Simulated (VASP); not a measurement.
OSZICAR of a VASP run on BiSi$_{215}$:

OSZICAR:
```
       N       E                     dE             d eps       ncg     rms          rms(c)
DAV:   1    -0.116546163277E+04   -0.11655E+04   -0.11628E-04  2772   0.219E-02    0.100E-02
RMM:   2    -0.116546160840E+04    0.24363E-04   -0.61622E-05  2307   0.532E-03    0.333E-03
RMM:   3    -0.116546160981E+04   -0.14022E-05   -0.40638E-05  2186   0.333E-03    0.299E-03
RMM:   4    -0.116546160943E+04    0.38014E-06   -0.21283E-06  1744   0.139E-03
   1 F= -.11654616E+04 E0= -.11654612E+04  d E =-.841427E-03  mag=     1.0000
```

### Question
Which electronic solver shows in the log?

### Answer
It is blocked Davidson (ALGO = Normal, or the opening steps of other solvers) and then RMM-DIIS (ALGO = Fast or VeryFast). The INCAR had ALGO = Fast.

### Question
How was spin treated?

### Answer
Collinear spin (ISPIN = 2): the summary line carries one mag value, 1.00 μB in the cell.

### Question
Can the final energy be trusted as converged?

### Answer
The run converged. It stopped with EDIFF = 1E-6, NELM = 100 (PBE GGA, plane waves, VASP's PBE PAW potentials (set 64)).  The supercell is sampled at Γ alone, which is coarse: total energies, pressure and levels can be off, energies of defects by several tenths of an eV.

The cell is a supercell with a defect, built from Si (diamond): Bi_Si. The total moment is imposed (NUPDOWN), so this need not be the lowest spin state.
